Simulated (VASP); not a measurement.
Method: LDA (Ceperley-Alder, Perdew-Zunger), VASP's LDA PAW potentials (set 64) (plane waves; VASP).

VASP ran on this input.

KPOINTS:
```
kpoints
0
Gamma
 7 7 7
0 0 0
```

File POSCAR:
```
Li2Se
1
    0.0000000000     2.6526153147     2.6526153147
    2.6526153147     0.0000000000     2.6526153147
    2.6526153147     2.6526153147     0.0000000000
Li Se
2 1
Direct
  0.2500000000   0.2500000000   0.2500000000
  0.7500000000   0.7500000000   0.7500000000
  0.0000000000   0.0000000000   0.0000000000
```

### INCAR
```
ALGO = Normal
EDIFF = 1E-6
EDIFFG = -0.02
ENCUT = 620
IBRION = 2
ISIF = 3
ISMEAR = 0
LASPH = .TRUE.
LCHARG = .FALSE.
LMAXMIX = 4
LREAL = .FALSE.
LWAVE = .FALSE.
NELM = 100
NSW = 40
PREC = Accurate
PSTRESS = 300
SIGMA = 0.05
SYSTEM = Li2Se
```

POTCAR, in this order: Li_sv Se (LDA.64 set). Program: vasp_std.

What VASP printed:

**OSZICAR**
```
       N       E                     dE             d eps       ncg     rms          rms(c)
DAV:   1     0.420333754218E+02    0.42033E+02   -0.65920E+03   400   0.137E+03
DAV:   2    -0.523275639307E+01   -0.47266E+02   -0.45925E+02   472   0.208E+02
DAV:   3    -0.116284472121E+02   -0.63957E+01   -0.63673E+01   704   0.594E+01
DAV:   4    -0.117727328255E+02   -0.14429E+00   -0.14423E+00   560   0.117E+01
DAV:   5    -0.117743075270E+02   -0.15747E-02   -0.15746E-02   598   0.110E+00    0.340E+00
DAV:   6    -0.115788934315E+02    0.19541E+00   -0.26475E-01   432   0.244E+00    0.217E+00
DAV:   7    -0.115419115500E+02    0.36982E-01   -0.15180E-01   560   0.192E+00    0.840E-01
DAV:   8    -0.115413241641E+02    0.58739E-03   -0.13841E-02   488   0.897E-01    0.228E-01
DAV:   9    -0.115412120460E+02    0.11212E-03   -0.59386E-04   500   0.165E-01    0.964E-02
DAV:  10    -0.115412261664E+02   -0.14120E-04   -0.41862E-05   488   0.639E-02    0.273E-02
DAV:  11    -0.115412262528E+02   -0.86309E-07   -0.46200E-06   560   0.235E-02
   1 F= -.45514466E+01 E0= -.45514466E+01  d E =-.455145E+01
       N       E                     dE             d eps       ncg     rms          rms(c)
DAV:   1    -0.111933290833E+02    0.34790E+00   -0.78188E+00   418   0.256E+01    0.425E+00
DAV:   2    -0.109587019089E+02    0.23463E+00   -0.90350E-01   480   0.844E+00    0.224E+00
DAV:   3    -0.108733160321E+02    0.85386E-01   -0.23188E-01   418   0.306E+00    0.109E+00
DAV:   4    -0.108706454911E+02    0.26705E-02   -0.14839E-02   564   0.861E-01    0.402E-01
DAV:   5    -0.108700842609E+02    0.56123E-03   -0.34880E-03   604   0.423E-01    0.151E-01
DAV:   6    -0.108698861139E+02    0.19815E-03   -0.37893E-04   570   0.198E-01    0.400E-02
DAV:   7    -0.108698889391E+02   -0.28253E-05   -0.28527E-05   496   0.487E-02    0.141E-02
DAV:   8    -0.108698884332E+02    0.50590E-06   -0.15807E-06   386   0.159E-02
   2 F= -.46297484E+01 E0= -.46297484E+01  d E =-.783018E-01
       N       E                     dE             d eps       ncg     rms          rms(c)
DAV:   1    -0.111181016004E+02   -0.24821E+00   -0.58730E-01   420   0.663E+00    0.109E+00
DAV:   2    -0.111003855236E+02    0.17716E-01   -0.89074E-02   562   0.230E+00    0.648E-01
DAV:   3    -0.110934746268E+02    0.69109E-02   -0.15816E-02   436   0.788E-01    0.263E-01
DAV:   4    -0.110932229544E+02    0.25167E-03   -0.11771E-03   616   0.235E-01    0.119E-01
DAV:   5    -0.110931868030E+02    0.36151E-04   -0.15418E-04   736   0.912E-02    0.344E-02
DAV:   6    -0.110931786522E+02    0.81508E-05   -0.11924E-05   562   0.408E-02    0.799E-03
DAV:   7    -0.110931788171E+02   -0.16487E-06   -0.33928E-06   402   0.164E-02
   3 F= -.46459373E+01 E0= -.46459373E+01  d E =-.944907E-01
```

OUTCAR:
```
------------------------ aborting loop because EDIFF is reached ----------------------------------------
  FORCE on cell =-STRESS in cart. coord.  units (eV):
  Direction    XX          YY          ZZ          XY          YZ          ZX
  --------------------------------------------------------------------------------------
  Total        6.4490057      6.4490057      6.4490057      0.0000000      0.0000000      0.0000000
  in kB      300.0820859    300.0820859    300.0820859      0.0000000      0.0000000      0.0000000
  external PRESSURE =       0.0820859 kB  Pullay stress =     300.0000000 kB
  volume of cell :       34.43
      direct lattice vectors                 reciprocal lattice vectors
    -0.000000000  2.582127947  2.582127947    -0.193638739  0.193638739  0.193638739
     2.582127947  0.000000000  2.582127947     0.193638739 -0.193638739  0.193638739
     2.582127947  2.582127947 -0.000000000     0.193638739  0.193638739 -0.193638739
 POSITION                                       TOTAL-FORCE (eV/Angst)
 -----------------------------------------------------------------------------------
      1.29106      1.29106      1.29106         0.000000     -0.000000     -0.000000
      3.87319      3.87319      3.87319        -0.000000      0.000000      0.000000
      0.00000      0.00000      0.00000         0.000000      0.000000      0.000000
 -----------------------------------------------------------------------------------
    total drift:                                0.000000     -0.000000      0.000000
  FREE ENERGIE OF THE ION-ELECTRON SYSTEM (eV)
  ---------------------------------------------------
  free  energy   TOTEN  =       -11.0931788171 eV

  energy  without entropy=      -11.0931788171  energy(sigma->0) =      -11.09317882
  enthalpy is  TOTEN    =        -4.6459372545 eV   P V=        6.4472415625

 reached required accuracy - stopping structural energy minimisation
```
(Selected blocks of OUTCAR.)

**CONTCAR**
```
Li2Se
   1.00000000000000
    -0.0000000000000000    2.5821279468701843    2.5821279468701843
     2.5821279468701843    0.0000000000000000    2.5821279468701843
     2.5821279468701843    2.5821279468701843   -0.0000000000000000
  Li              Se
     2     1
Direct
     0.2500000000000000    0.2500000000000000    0.2500000000000000
     0.7500000000000000    0.7500000000000000    0.7500000000000000
     0.0000000000000000    0.0000000000000000    0.0000000000000000
```

Energy and stress use the plane-wave basis of the starting cell.

The compound is Li2Se in the antifluorite structure. This run relaxes it under an external pressure of 30 GPa. Symmetry was kept, so distortions that lower it aren't found.
